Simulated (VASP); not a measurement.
VASP 6.6.1 run: CdS

INCAR

```
LDAUU = 3.0 0
IBRION = -1
NSW = 0
SIGMA = 0.02
LDAUJ = 0 0
LMAXMIX = 4
LREAL = .FALSE.
EDIFF = 1E-7
ISYM = 3
ENCUT = 520
LDAU = .TRUE.
LASPH = .TRUE.
LDAUL = 2 -1
ISIF = 2
NELM = 81
NELECT = 17.98
PREC = Accurate
LDAUTYPE = 2
LWAVE = .FALSE.
NBANDS = 16
GGA = PE
ISMEAR = -1
LCHARG = .FALSE.
```

KPOINTS

```
KPOINTS created by Atomic Simulation Environment
0
Gamma
8 8 8
0 0 0
```

POSCAR

```
Cd S
 1.0000000000000000
     0.0000000000000000    3.0273912883000000    3.0273912883000000
     3.0273912883000000    0.0000000000000000    3.0273912883000000
     3.0273912883000000    3.0273912883000000    0.0000000000000000
 Cd  S
   1   1
Cartesian
  0.0000000000000000  0.0000000000000000  0.0000000000000000
  1.5136956441500000  1.5136956441500000  1.5136956441500000
```

The recommended PBE PAW datasets give the neutral cell 18 valence electrons.

Command

```
mpirun -np 1 vasp_std
```

How does this run end, and what does it give?

VASP stopped with an error.

OSZICAR

```
N       E                     dE             d eps       ncg     rms          rms(c)
DAV:   1     0.100065174572E+03    0.10007E+03   -0.84680E+03   960   0.947E+02
DAV:   2    -0.200033119659E+01   -0.10207E+03   -0.97717E+02  1152   0.240E+02
DAV:   3    -0.611247279278E+01   -0.41121E+01   -0.41035E+01  1168   0.511E+01
DAV:   4    -0.613690712645E+01   -0.24434E-01   -0.24432E-01  1168   0.393E+00
DAV:   5    -0.613725298757E+01   -0.34586E-03   -0.34586E-03  1128   0.438E-01
```

Standard output (part)

```
POSCAR found type information on POSCAR CdS
 POSCAR found :  2 types and       2 ions
 LDA part: xc-table for (Slater+PW92), standard interpolation
 POSCAR, INCAR and KPOINTS ok, starting setup
 WAVECAR not read
 entering main loop
|                     _     ____    _    _    _____     _                     |
|                    | |   | |_) | | |  | | | |  __    | |                    |
|                    |_|   |  _ <  | |  | | | | |_ |   |_|                    |
|                     _    | |_) | | |__| | | |__| |    _                     |
|     internal error in CHECK_FULL_KPOINTS: KPOINTS_FULL not properly         |
|     initialised                                                             |
|     If you are not a developer, you should not encounter this problem.      |
|     Please submit a bug report.                                             |
```

The cell is charged and sits in a uniform background.

Cost: the VASP run behind this (2 atoms in its input) lasted 5.8 s of wall time on one MPI rank of Intel Xeon Platinum 8488C. The host was shared with other jobs, which can slow a run.
